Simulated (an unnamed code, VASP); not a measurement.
## SiTe2: VASP beside the unnamed code

Wanted: the spread between two codes on one cell, functional and k mesh. Of the first pair: The structure shown is the start of the unnamed-code relaxation below; VASP solves that cell, so the two are compared at the walk's first step.

Calculated with the unnamed code; plane waves, with VASP 6.6.1 beside it; LDA.

**1. Starting point**

The cell holds 3 atoms: 1 Si and 2 Te. Its edges and angles: a = 3.680 Å, b = 3.680 Å, c = 30.424 Å, α = 90.0°, β = 90.0°, γ = 120.0°. Vacuum lies along c. The height across the vacuum is the one that the program set for its solve, not the one typed.

**2. The unnamed code: relaxation, LDA**

The unnamed code runs on its default PAW (the set named soft_2) files.

The two programs are compared at the cell with which this relaxation starts, whose forces are those of its first step.

input.yaml reads:

```yaml
crystal:
  lattice:
    - [3.68, 0.0, 0.0]
    - [-1.84, 3.18697, 0.0]
    - [0.0, 0.0, 20.0]
  atoms:
    - { symbol: Si, position: [0.0, 0.0, 0.5] }
    - { symbol: Te, position: [0.333333, 0.666667, 0.5828] }
    - { symbol: Te, position: [0.666667, 0.333333, 0.4172] }
  periodic: [true, true, false]
kpoints:
  mp_grid: { grid: [15, 15, 1] }
hamiltonian:
  xc: lda
scf:
  occupations: { method: gaussian, width: 0.1 }
output:
  forces: true
  stress: true
  eigenvalues: true
  write_density: true
  write_potential: true
  elf: true
  volumetric_format: npy
relax:
  adjacent_minimum: "off"
  f_tol: 0.005
  max_steps: 80
  cell: { stress_2d_tol: 0.02 }
```

Started as:

```console
$ dft run input.yaml --threads 8 --pin off --max-ram 14336MiB --backend cpu --events-out ev --progress --plain --runs-dir out
```

Numbers of over 12 decimals in the logs are rounded to 6 here.

Output:

```text
Warning: crystal.periodic: the lattice vector that does not repeat stood 0.000° off the slab's normal, 20.000 Å along it as the deck builds it. The run solves the slab on a vector along the normal, 30.424 Å long, with every atom where it was (on the deck's vector they left 16.69 Å outside them, and the widest stretch free of ions among them is 1.66 Å). A fractional position that the run reports is one of the run's ce [...]
Warning: the atoms were moved onto the symmetric positions of the space group found under crystal.symmetry.tolerance 1.0e-5 (fractional; no operation is sought that the atoms, as they stand in a round, miss by more than twice it, and no atom is moved by as much as it), and the run uses the moved positions. Before a round's move an operation carried an atom to 3.68e-6 Å from where it should land, the largest such dist [...]
[...]
Crystal: 3 atoms, lattice volume = 363.696 Å³
Basis set: ecut = 420 eV, 7145 PW (Γ)
iter 1 solved again at ethr=1.16e-8 eV; its pass at ethr=3.10e-3 eV (dr2=4.16e-6 eV) is discarded
SCF iter   1: F=—  HF=-14262.821540 eV  |F-HF|=—  |Δ(HF+E_count)|=         —  Δρ=1.83e-5  dr2=4.61e-6  ethr=1.16e-8  ⟨swp⟩=3.2  Hψ=4416  notcnv=0
preconditioner: auto → LDOS  [metal: Δε(μ)=0.024 eV  Ē_g=8.592 eV  σ=0.100 eV  W_gap=0.13  n_scr=16 (ndim 8)  ℏωp=7.8 eV  f_vac=0.750  D(μ)=1.58/eV (n_scr^D=8)  β→1.0]
SCF iter   2: F=—  HF=-14262.821537 eV  |F-HF|=—  |Δ(HF+E_count)|=   3.11e-6  Δρ=8.75e-6  dr2=1.13e-6  ethr=1.16e-8  ⟨swp⟩=3.7  Hψ=1164  notcnv=0
SCF iter   3: F=—  HF=-14262.821574 eV  |F-HF|=—  |Δ(HF+E_count)|=   3.75e-5  Δρ=3.95e-6  dr2=1.20e-7  ethr=3.15e-9  ⟨swp⟩=2.6  Hψ=1055  notcnv=0
SCF iter   4: F=-14262.821574 eV  HF=-14262.821574 eV  |F-HF|=1.96e-9  |Δ(HF+E_count)|=   1.50e-8  Δρ=4.58e-7  dr2=1.01e-9  ethr=8.75e-12  ⟨swp⟩=13.9  Hψ=6560  notcnv=0
SCF 5 converged in 4 iterations: F = -14262.821574 eV  dr2 = 1.01e-9
relax step   5: F+E_penalty+E_count = -14262.82157427 eV  Δ(F+E_penalty+E_count) = -5.153e-7 eV  max|allowed force component| = 4.432e-5 eV/Å  Δτ_max = 0.0003 Å  P = +0.003 N/m  Ω = 363.696 Å³  energy of the carried Pulay correction = -3.880e-4 eV  fix = [c, alpha, beta]  reactions: c +0.000 N/m  (4 SCF iters, dr2 threshold 3.15e-9 eV, accepted)
Initial wavefunctions: pseudopotential atomic-orbital guess (no wavefunctions were taken with the density)
iter 1 solved again at ethr=1.16e-6 eV; its pass at ethr=3.10e-3 eV (dr2=4.17e-4 eV) is discarded
SCF iter   1: F=—  HF=-14262.820789 eV  |F-HF|=—  |Δ(HF+E_count)|=         —  Δρ=8.05e-5  dr2=5.88e-7  ethr=1.16e-6  ⟨swp⟩=5.0  Hψ=6931  notcnv=0
eigensolver tolerance schedule: the retry pair's looser diagonalisation over-reported the residual by 707.68 of it (diagonalisation noise at 0.36 of the residual, at the tolerance the schedule requests for it); recorded, not acted on — ethr = c·dr2/N_el stays at c = 1.0e-1
SCF iter   2: F=—  HF=-14262.821974 eV  |F-HF|=—  |Δ(HF+E_count)|=   1.19e-3  Δρ=3.23e-6  dr2=8.69e-8  ethr=1.63e-9  ⟨swp⟩=4.7  Hψ=1635  notcnv=0
SCF iter   3: F=—  HF=-14262.821970 eV  |F-HF|=—  |Δ(HF+E_count)|=   3.33e-6  Δρ=1.57e-6  dr2=1.18e-8  ethr=2.41e-10  ⟨swp⟩=2.9  Hψ=1219  notcnv=0
SCF iter   4: F=—  HF=-14262.821974 eV  |F-HF|=—  |Δ(HF+E_count)|=   3.18e-6  Δρ=4.57e-7  dr2=1.07e-9  ethr=3.27e-11  ⟨swp⟩=3.0  Hψ=1315  notcnv=0
SCF iter   5: F=—  HF=-14262.821974 eV  |F-HF|=—  |Δ(HF+E_count)|=   1.11e-7  Δρ=1.86e-7  dr2=1.52e-10  ethr=2.98e-12  ⟨swp⟩=3.3  Hψ=1334  notcnv=0
SCF iter   6: F=—  HF=-14262.821974 eV  |F-HF|=—  |Δ(HF+E_count)|=   2.65e-8  Δρ=5.33e-8  dr2=8.84e-12  ethr=1.00e-12  ⟨swp⟩=2.9  Hψ=1256  notcnv=0
SCF iter   7: F=-14262.821974 eV  HF=-14262.821974 eV  |F-HF|=2.29e-10  |Δ(HF+E_count)|=   3.60e-9  Δρ=1.49e-8  dr2=1.40e-12  ethr=1.00e-12  ⟨swp⟩=12.6  Hψ=4034  notcnv=0
SCF 6 converged in 7 iterations: F = -14262.821974 eV  dr2 = 1.40e-12
relax step   6: F+E_penalty+E_count = -14262.82197364 eV  Δ(F+E_penalty+E_count) = -3.994e-4 eV  max|allowed force component| = 4.036e-6 eV/Å  Δτ_max = 0.0000 Å  P = +0.004 N/m  Ω = 363.696 Å³  fix = [c, alpha, beta]  reactions: c +0.000 N/m  stress off target by 4.09e-3 N/m on what of the cell is left free  SCF on the basis re-selected at this cell (its energy is not comparable with the rows above)  (7 SCF iters)
basis re-selected at this cell: Δ(F+E_penalty+E_count) = -3.994e-4 eV, ΔP = +0.002 N/m vs the last step (what re-selecting the basis moved, of the pressure what is left beyond the Pulay correction that the steps carried, after the strain that the cell walked since its last selection, with what the two solves' SCF thresholds leave and, on support functions, any second-order correction that the steps lacked; it is no m [...]
WARN: The output density's exchange-correlation potential varies sharply where the density is thin. Do not read a vacuum level from v_tot or v_xc, or from such a field of the output density. On a cell that repeats whose density bears no net charge and no dipole along the vacuum's axis use v_es (v_loc + v_h of the components); under efield.dipole_correction with no amplitude use v_es + v_field, which holds any externa [...]
SCF converged after 7 iterations
Free energy (F): -14262.821974 eV
Harris-Foulkes:  -14262.821974 eV  (|F-HF|=2.29e-10)
Internal energy: -14262.814065 eV  (E = F + TS)
E sigma→0 (E₀):  -14262.818019 eV
Entropy (-TS):   -0.007909 eV (-2.636 meV/atom)
Fermi energy:    -5.030241 eV
--- Per-component energies (eV) ---
  E_band       = -997.713541
  E_kinetic    = 406.404557
  E_local      = -59021.875560  (includes V_loc(G=0)·N_el)
  E_nonlocal   = -583.520034
  E_hartree    = 29613.723240
  E_xc         = -303.409642
  E_vxc        = -258.066489  (∫ρ·V_xc dr)
  E_paw        = -9506.068094  (= ΣΔE_a)
  E_vpaw       = -768.101959  (= ΣTr[D̂ρ^β])
  E_aug_tail   = -0.000400  (compensation charges beyond the density's cutoff)
  E_ewald      = 25130.490215
  E_core_change = 1.441653  (= ΣΔE_core)
  E_smearing   = -0.007909  (= −TS)
  E_closure    = -0.000000  (closes the sum)
  Σ components = -14262.821974   (vs F -14262.821974, Δ=0.00e0)
--- Forces (eV/Å), atoms counted from 1 ---
  atom   1  Si    -0.00000000     0.00000000     0.00000000
  atom   2  Te    -0.00000000    -0.00000000     0.00000404
  atom   3  Te    -0.00000000     0.00000000    -0.00000404
  max |Σ_I F_I| component: 2.60e-18 eV/Å
--- 2D stress c σ (N/m, compression-positive) ---
        0.004088       0.000000      -0.000000
        0.000000       0.004088       0.000000
       -0.000000       0.000000       0.000000
  P = ½ c Tr σ = 0.0041 N/m
--- Band table (eV; the first three rows and the last of 27) ---
  k-point 0: bands = ["-41.5928", "-41.5928", "-41.5923", "-41.5923", "-41.5496", "-41.5496", "-41.5469", "-41.5469", "-41.5374", "-41.5358", "-18.7797", "-16.9129", "-11.2849", "-7.0927", "-5.5148", "-5.5148", "-4.9236", "-4.9236", "-3.4984", "-1.7743", "-1.6171", "-1.6171"]
  k-point 1: bands = ["-41.5928", "-41.5923", "-41.5923", "-41.5919", "-41.5498", "-41.5497", "-41.5471", "-41.5469", "-41.5372", "-41.5355", "-18.7225", "-16.8682", "-11.2598", "-7.0587", "-6.2212", "-5.7969", "-5.2468", "-4.7815", "-3.0755", "-1.8606 (-1.8606°)", "-1.5468", "-1.3423"]
  k-point 2: bands = ["-41.5929", "-41.5923", "-41.5910", "-41.5905", "-41.5504", "-41.5500", "-41.5477", "-41.5470", "-41.5364", "-41.5348", "-18.5519", "-16.7376", "-11.2031", "-7.4036", "-6.9569", "-6.2758", "-6.0486", "-4.7123", "-2.9518", "-1.9212", "-1.3123", "-0.7396"]
  k-point 26: bands = ["-41.5874", "-41.5865", "-41.5859", "-41.5859", "-41.5539", "-41.5514", "-41.5514", "-41.5488", "-41.5299", "-41.5299", "-15.7785", "-15.7785", "-13.2949", "-9.6913", "-9.6913", "-9.5341", "-6.5326", "-6.5326", "-4.4324", "-0.9584", "-0.9584", "-0.4122"]
  ° read free of the cell's end (the report's vacuum.weakly_bound_levels)
--- Relaxed structure (5 steps of the walk, 4 accepted, 1 SCFs on fresh bases) ---
  F+E_penalty+E_count = -14262.82197364 eV   max|allowed force component| = 4.036e-6 eV/Å   (the final SCF, on the basis selected at the relaxed cell)
  cell:  # Å, volume = 363.6955 Å³
    - [3.715314, 0, 0]
    - [-1.857657, 3.217556, 0]
    - [0, 0, 30.424]
  atoms:
    - { symbol: Si, position: [0, 0, 0.328688] }
    - { symbol: Te, position: [0.333333, 0.666667, 0.381598] }
    - { symbol: Te, position: [0.666667, 0.333333, 0.275778] }
```

Run time: 14 s. Hardware: 8 threads of Arm Neoverse V1, shared host; peak memory 0.95 GiB.

Reading the cycles: dr2 is the Hartree energy of the density residual (eV), the measure of convergence; HF is the Harris–Foulkes estimate of the energy, which meets the free energy F at convergence.

**3. VASP: single point, LDA, start cell, pair 1**

The same cell, functional (in two slightly different forms), mesh and smearing now go to VASP, with its own data sets.

Lines of VASP's logs that name or quote its potential files are left out.

INCAR reads:

```
SYSTEM = SiTe2
PREC = Accurate
ENCUT = 400
EDIFF = 1E-06
NELM = 120
ISMEAR = 0
SIGMA = 0.1
LREAL = .FALSE.
ALGO = Normal
GGA = CA
NBANDS = 14
LORBIT = 11
LWAVE = .FALSE.
LCHARG = .FALSE.
ISIF = 2
LDIPOL = .TRUE.
IDIPOL = 3
DIPOL = 0.5 0.5 0.329
LVHAR = .TRUE.
LASPH = .TRUE.
GGA_COMPAT = .FALSE.
NELMDL = -8
KPAR = 2
```

POSCAR reads:

```
SiTe2
1.0
    3.6799980000      0.0000000000      0.0000000000
   -1.8399990000      3.1869720000      0.0000000000
    0.0000000000      0.0000000000     30.4240000000
Si Te
1 2
Direct
    0.0000000000      0.0000000000      0.3286878780
    0.3333333333      0.6666666667      0.3831185906
    0.6666666667      0.3333333333      0.2742571654
```

KPOINTS reads:

```
Automatic mesh
0
Gamma
15 15 1
0 0 0
```

Potentials, in the order of the species: Si and Te (LDA family, release 64).

Started as:

```console
$ mpirun -np 2 vasp_std
```

Output:

```text
[banner, memory and clock lines left out]
running    2 mpi-ranks, on    1 nodes
 distrk:  each k-point on    1 cores,    2 groups
 distr:  one band on    1 cores,    1 groups

 POSCAR found type information on POSCAR SiTe
 POSCAR found :  2 types and       3 ions
 LDA part: xc-table for (Slater(with rela. corr.)+CA(PZ))
 , standard interpolation
 POSCAR, INCAR and KPOINTS ok, starting setup
 FFT: planning ... GRIDC
 FFT: planning ... GRID_SOFT
 FFT: planning ... GRID
 WAVECAR not read
 entering main loop
       N       E                     dE             d eps       ncg     rms          rms(c)
DAV:   1     0.944141771683E+02    0.94414E+02   -0.38582E+03   764   0.615E+02
DAV:   2    -0.444357279005E+01   -0.98858E+02   -0.92992E+02  1298   0.122E+02
DAV:   3    -0.131977582154E+02   -0.87542E+01   -0.86217E+01  1028   0.447E+01
DAV:   4    -0.134528965762E+02   -0.25514E+00   -0.25437E+00  1004   0.966E+00
DAV:   5    -0.134632616863E+02   -0.10365E-01   -0.10364E-01  1266   0.202E+00
DAV:   6    -0.134633620438E+02   -0.10036E-03   -0.10036E-03  1100   0.168E-01
DAV:   7    -0.134633663445E+02   -0.43007E-05   -0.43010E-05  1246   0.314E-02
DAV:   8    -0.134633664302E+02   -0.85747E-07   -0.85497E-07   932   0.346E-03    0.980E+00
DAV:   9    -0.133432553294E+02    0.12011E+00   -0.11386E-01   954   0.232E+00    0.528E+00
DAV:  10    -0.133105296644E+02    0.32726E-01   -0.74397E-02  1014   0.153E+00    0.589E-01
DAV:  11    -0.133099532531E+02    0.57641E-03   -0.79579E-03   978   0.560E-01    0.292E-01
DAV:  12    -0.133099456073E+02    0.76459E-05   -0.81194E-04  1220   0.167E-01    0.163E-01
DAV:  13    -0.133101879704E+02   -0.24236E-03   -0.43959E-04   942   0.112E-01    0.750E-02
DAV:  14    -0.133102337026E+02   -0.45732E-04   -0.54140E-05   954   0.468E-02    0.261E-02
[...]
DAV:  18    -0.133109457552E+02   -0.10430E-03   -0.57944E-06   942   0.775E-03    0.285E-03
DAV:  19    -0.133109835120E+02   -0.37757E-04   -0.79011E-07   878   0.329E-03    0.143E-03
DAV:  20    -0.133110202823E+02   -0.36770E-04   -0.18968E-06   840   0.376E-03    0.190E-03
DAV:  21    -0.133110287768E+02   -0.84945E-05   -0.25955E-07   798   0.155E-03    0.684E-04
DAV:  22    -0.133110312954E+02   -0.25186E-05   -0.49881E-08   822   0.757E-04    0.443E-04
DAV:  23    -0.133110339485E+02   -0.26531E-05   -0.59994E-08   708   0.686E-04    0.295E-04
DAV:  24    -0.133110350315E+02   -0.10829E-05   -0.18991E-08   774   0.418E-04    0.303E-04
DAV:  25    -0.133110353473E+02   -0.31580E-06   -0.27516E-09   804   0.184E-04
   1 F= -.13311035E+02 E0= -.13307218E+02  d E =-.763469E-02
```

Hardware: 2 MPI ranks of Intel Xeon Platinum 8488C (Sapphire Rapids), shared host.

OUTCAR, selected parts (step 3):

```text
ion  position               nearest neighbor table
   1  0.000  0.000  0.329-   3 2.69   2 2.69   3 2.69   2 2.69   3 2.69   2 2.69
   2  0.333  0.667  0.383-   1 2.69   1 2.69   1 2.69
   3  0.667  0.333  0.274-   1 2.69   1 2.69   1 2.69

  LATTYP: Found a hexagonal cell.
 ALAT       =     3.6799980000
 C/A-ratio  =     8.2673957975

 Subroutine GETGRP returns: Found 12 space group operations
 (whereof  6 operations were pure point group operations)

The static configuration has the point symmetry C_3v.
 The point group associated with its full space group is D_3d.

 Found     27 irreducible k-points:

   k-points           NKPTS =     27   k-points in BZ     NKDIM =     27   number of bands    NBANDS=     14

   dimension x,y,z NGX =    24 NGY =   24 NGZ =  200
   dimension x,y,z NGXF=    48 NGYF=   48 NGZF=  400

   ENCUT  =  400.0 eV  29.40 Ry    5.42 a.u.   6.00  6.00 49.61*2*pi/ulx,y,z

   NELECT =      16.0000    total number of electrons

 k-points in reciprocal lattice and weights: Automatic mesh
   0.00000000  0.00000000  0.00000000       0.004
   0.06666667  0.00000000  0.00000000       0.027
   0.13333333  0.00000000  0.00000000       0.027
   0.20000000  0.00000000  0.00000000       0.027
   0.26666667  0.00000000  0.00000000       0.027
   0.33333333  0.00000000  0.00000000       0.027
   0.40000000  0.00000000  0.00000000       0.027
   0.46666667  0.00000000  0.00000000       0.027
   0.06666667  0.06666667  0.00000000       0.027
[...]
0.33333333  0.26666667  0.00000000       0.053
   0.33333333  0.33333333  0.00000000       0.009

 dipolmoment           0.000000      0.000000      0.000003 electrons x Angstroem

 average (electrostatic) potential at core
       1 -93.9358       2 -97.4093       3 -97.4093

 E-fermi :  -2.2776

 k-point     1 :       0.0000    0.0000    0.0000
  band No.  band energies     occupation
    ...
      2     -14.3191      2.00000
      3      -8.7780      2.00000
      4      -4.6642      2.00000
      5      -2.6197      2.00000
      6      -2.6197      2.00000
      7      -2.0431      0.00091
      8      -2.0431      0.00091
      9      -0.6982      0.00000
     10       1.1180      0.00000
     11       1.1180      0.00000
    ...

 k-point     2 :       0.0667    0.0000    0.0000
  band No.  band energies     occupation
    ...
      3      -8.7471      2.00000
      4      -4.6258      2.00000
      5      -3.3409      2.00000
      6      -2.9018      2.00000
      7      -2.3912      1.89172
      8      -1.9189      0.00000
      9      -0.3040      0.00000
     10       0.8719      0.00000
     11       1.1941      0.00000
     12       1.5166      0.00000
    ...

 k-point     3 :       0.1333    0.0000    0.0000
  band No.  band energies     occupation
    ...
      3      -8.6702      2.00000
      4      -4.5947      2.00000
      5      -4.4712      2.00000
      6      -3.3854      2.00000
      7      -3.2418      2.00000
      8      -1.8882      0.00000
      9      -0.2246      0.00000
     10       0.7471      0.00000
     11       1.4340      0.00000
     12       1.9654      0.00000
    ...

  Total        0.4874073      0.4874074     -1.1308018      0.0000000      0.0000000      0.0000000
  in kB        2.1885702      2.1885705     -5.0775584      0.0000000      0.0000000      0.0000000
  external PRESSURE =      -0.2334726 kB  Pullay stress =       0.0000000 kB

  energy-cutoff  :      400.00
  volume of cell :      356.81
      direct lattice vectors                 reciprocal lattice vectors
     3.679998000  0.000000000  0.000000000     0.271739278  0.156888733  0.000000000
    -1.839999000  3.186972000  0.000000000     0.000000000  0.313777467  0.000000000
     0.000000000  0.000000000 30.424000000     0.000000000  0.000000000  0.032868788

 POSITION                                       TOTAL-FORCE (eV/Angst)
 -----------------------------------------------------------------------------------
      0.00000      0.00000     10.00000         0.000000     -0.000000      0.000000
     -0.00000      2.12465     11.65600        -0.000000      0.000000     -0.337720
      1.84000      1.06232      8.34400         0.000000     -0.000000      0.337720
 -----------------------------------------------------------------------------------
    total drift:                                0.000000     -0.000000      0.000029

  FREE ENERGIE OF THE ION-ELECTRON SYSTEM (eV)
  ---------------------------------------------------
  free  energy   TOTEN  =       -13.3110353473 eV

  energy  without entropy=      -13.3034006593  energy(sigma->0) =      -13.30721800

 vacuum level on the upper side and lower side of the slab         2.587         2.587

 total charge
# of ion       s       p       d       tot
------------------------------------------
    1        0.782   0.748   0.000   1.530
    2        1.405   1.950   0.047   3.403
    3        1.405   1.950   0.047   3.403
--------------------------------------------------
tot          3.592   4.649   0.095   8.335

[... 3 further parts left out ...]
```

The run ends at a pressure of -0.02 GPa, with forces up to 0.34 eV/Å.

**4. Differences**

Known differences besides the potentials themselves: the two LDA forms differ slightly; the unnamed code cuts the interaction across the vacuum, VASP repeats the sheet with a dipole correction (LDIPOL); the data sets hold 36 valence electrons in the unnamed code (on its default PAW (the set named soft_2) files) and 16 in VASP; VASP's log shows a relativistic correction to its local exchange, the unnamed code's none; the unnamed code takes its cutoff from its data sets, VASP runs at 400 eV. Total energies have different zeros and are not compared.

Forces (eV/Å; atoms numbered as in POSCAR):

| atom | unnamed code x, y, z | VASP x, y, z |
| --- | --- | --- |
| Si1 | 0.000, 0.000, 0.000 | 0.000, 0.000, 0.000 |
| Te2 | 0.000, 0.000, -0.377 | 0.000, 0.000, -0.338 |
| Te3 | 0.000, 0.000, 0.377 | 0.000, 0.000, 0.338 |

The forces differ by 19 meV/Å r.m.s., which is 11.8 % of the r.m.s. force of 0.159 eV/Å (both taken over all components). Where the cell holds vacuum, a pressure given here is an average over it and none of the material.

**5. The unnamed code: relaxation, LDA**

This run makes the geometry at which the two programs are then compared.

The structure compared here is the end of the unnamed-code relaxation.

This is the run of step 2 again, met here at its other cell.

[end of part 1 of 2]

[Lines on the potential files, build, host, timing and source positions are cut from VASP's logs without a mark.]

[Logs are printed without paths, hosts, clocks, repeated set-up lines and the standing remarks that a program may print on its own settings, such as how far it seeks lower states.]

[Hosts, paths, dates, database ids (printed as entryN), source tags and the programs' standing remarks are cut or masked in the printed files.]

[VASP runs that did not converge can be left out without a line of their own.]
